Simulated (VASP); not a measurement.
Given:

```xyz
14
Lattice="0.0000 4.0489 4.0489 4.0489 0.0000 4.0489 4.0489 4.0489 0.0000" Properties=species:S:1:pos:R:3 pbc="T T T"
Al     3.0367     5.0611     3.0367
Al     5.0611     3.0367     3.0367
Al     3.0367     3.0367     5.0611
Al     5.0611     5.0611     5.0611
Zn     0.0000     0.0000     0.0000
Zn     2.0244     2.0244     2.0244
O      4.9476     3.1502     4.9476
O      6.9720     5.1746     5.1746
O      4.9476     4.9476     3.1502
O      5.1746     6.9720     5.1746
O      3.1502     3.1502     3.1502
O      6.9720     6.9720     6.9720
O      3.1502     4.9476     4.9476
O      5.1746     5.1746     6.9720
```

All values below come from PBEsol GGA, VASP's PBE PAW potentials (set 64) (plane waves; VASP). Settings: LREAL = Auto, 520 eV cut-off, 6×6×6 Γ-centred mesh, Gaussian smearing of 0.010 eV, potentials Al Zn O.

Give the direction-averaged independent-particle dielectric function (no local fields, no excitons; a broadening of 0.1 eV leaves a tail below the gap, and fine structure carries the noise of the k-mesh).

| ħω (eV) | ε₁ | ε₂ |
|---|---|---|
| 0.00 | 3.51 | 0.00 |
| 0.30 | 3.51 | 0.00 |
| 0.60 | 3.52 | 0.00 |
| 0.90 | 3.53 | 0.01 |
| 1.20 | 3.55 | 0.01 |
| 1.50 | 3.58 | 0.01 |
| 1.80 | 3.60 | 0.01 |
| 2.10 | 3.64 | 0.01 |
| 2.40 | 3.69 | 0.02 |
| 2.70 | 3.74 | 0.02 |
| 3.00 | 3.82 | 0.03 |
| 3.30 | 3.91 | 0.04 |
| 3.60 | 4.05 | 0.06 |
| 3.90 | 4.24 | 0.24 |
| 4.20 | 4.35 | 0.20 |
| 4.50 | 4.43 | 1.06 |
| 4.80 | 4.07 | 0.68 |
| 5.10 | 4.21 | 0.82 |
| 5.40 | 4.61 | 0.94 |
| 5.70 | 3.54 | 1.23 |
| 6.10 | 4.28 | 0.93 |
| 6.40 | 4.67 | 1.15 |
| 6.70 | 4.05 | 1.62 |
| 7.00 | 4.79 | 1.43 |
| 7.30 | 4.82 | 1.84 |
| 7.60 | 3.97 | 2.69 |
| 7.90 | 3.14 | 1.26 |
| 8.20 | 4.29 | 1.15 |
| 8.50 | 4.72 | 1.71 |
| 8.80 | 4.54 | 2.21 |
| 9.10 | 4.69 | 2.15 |
| 9.40 | 4.54 | 2.70 |
| 9.70 | 4.64 | 2.94 |
| 10.00 | 4.39 | 3.17 |
| 10.30 | 4.39 | 3.99 |
| 10.60 | 3.90 | 3.89 |
| 10.90 | 3.49 | 4.22 |
| 11.20 | 3.00 | 3.92 |
| 11.50 | 2.98 | 5.22 |
| 11.90 | 1.92 | 4.76 |
ε₂ peaks at 5.6 eV (height 1.8), 6.6 eV (height 1.8), 7.7 eV (height 2.7), 11.5 eV (height 5.2); ε₁(0) averages 3.51, so the electronic refractive index below the gap tends to √3.51 = 1.87.

The compound is ZnAl2O4 in the spinel structure. It was relaxed first.
